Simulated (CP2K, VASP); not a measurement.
A VASP calculation is set up with these files.

### KPOINTS
```
Automatic
0
G
5 5 8
```

**POSCAR**
```
IrO2
1
    4.4100000000     0.0000000000     0.0000000000
    0.0000000000     4.4100000000     0.0000000000
    0.0000000000     0.0000000000     3.0870000000
Ir O
2 4
Direct
  0.0000000000   0.0000000000   0.0000000000
  0.5000000000   0.5000000000   0.5000000000
  0.3080000000   0.3080000000   0.0000000000
  0.8080000000   0.1920000000   0.5000000000
  0.1920000000   0.8080000000   0.5000000000
  0.6920000000   0.6920000000   0.0000000000
```

**INCAR**
```
SYSTEM = IrO2
PREC = Accurate
ENCUT = 400
EDIFF = 1E-6
NELM = 100
ALGO = Normal
LREAL = .FALSE.
LASPH = .TRUE.
ISMEAR = -1
SIGMA = 0.1
GGA = PE
LMAXMIX = 6
LWAVE = .FALSE.
LCHARG = .FALSE.
ISIF = 2
```

POTCAR, in this order: Ir O (PBE.64 set). Program: vasp_std.

### Question
Translate it to CP2K.

### Answer
One input that does it (PBE, GPW, DZVP-MOLOPT-SR-GTH basis, GTH-PBE potentials (GTH_POTENTIALS)):
```
&GLOBAL
  PROJECT bulk
  RUN_TYPE ENERGY_FORCE
  PRINT_LEVEL LOW
&END GLOBAL
&FORCE_EVAL
  METHOD Quickstep
  STRESS_TENSOR ANALYTICAL
  &DFT
    BASIS_SET_FILE_NAME BASIS_MOLOPT
    POTENTIAL_FILE_NAME GTH_POTENTIALS
    &QS
      METHOD GPW
      EPS_DEFAULT 1E-10
    &END QS
    &MGRID
      CUTOFF 500
      REL_CUTOFF 50
      NGRIDS 5
    &END MGRID
    &SCF
      SCF_GUESS ATOMIC
      EPS_SCF 1E-7
      MAX_SCF 100
      ADDED_MOS 10
      &DIAGONALIZATION
        ALGORITHM STANDARD
      &END DIAGONALIZATION
      &MIXING
        METHOD BROYDEN_MIXING
        ALPHA 0.3
        NBUFFER 8
      &END MIXING
      &SMEAR ON
        METHOD FERMI_DIRAC
        ELECTRONIC_TEMPERATURE [K] 1160.45
      &END SMEAR
    &END SCF
    &KPOINTS
      SCHEME MONKHORST-PACK 5 5 8
      GAMMA_CENTERED T
    &END KPOINTS
    &XC
      &XC_FUNCTIONAL PBE
      &END XC_FUNCTIONAL
    &END XC
    &PRINT
      &MO
        EIGENVALUES T
        OCCUPATION_NUMBERS T
        NDIGITS 8
        FILENAME mo
        &EACH
          QS_SCF 0
        &END EACH
        ADD_LAST NUMERIC
      &END MO
      &MULLIKEN OFF
      &END MULLIKEN
    &END PRINT
  &END DFT
  &SUBSYS
    &CELL
      A 4.41000000 0.00000000 0.00000000
      B 0.00000000 4.41000000 0.00000000
      C 0.00000000 0.00000000 3.08700000
      PERIODIC XYZ
    &END CELL
    &COORD
      Ir       0.00000000     0.00000000     0.00000000
      Ir       2.20500000     2.20500000     1.54350000
      O        1.35828000     1.35828000     0.00000000
      O        3.56328000     0.84672000     1.54350000
      O        0.84672000     3.56328000     1.54350000
      O        3.05172000     3.05172000     0.00000000
    &END COORD
    &KIND Ir
      BASIS_SET DZVP-MOLOPT-SR-GTH
      POTENTIAL GTH-PBE-q17
    &END KIND
    &KIND O
      BASIS_SET DZVP-MOLOPT-SR-GTH
      POTENTIAL GTH-PBE-q6
    &END KIND
  &END SUBSYS
  &PRINT
    &FORCES ON
    &END FORCES
    &STRESS_TENSOR ON
    &END STRESS_TENSOR
  &END PRINT
&END FORCE_EVAL
```
Both inputs were run and reached self-consistency, which says nothing on mesh or cut-off. Potentials, basis and cut-offs are each code's own, so they don't translate, and total energies aren't comparable.

The structure is a typed IrO2 crystal (P4_2/mnm). The cell was not relaxed at this level, and its volume differs by -5.9 % from the start's.
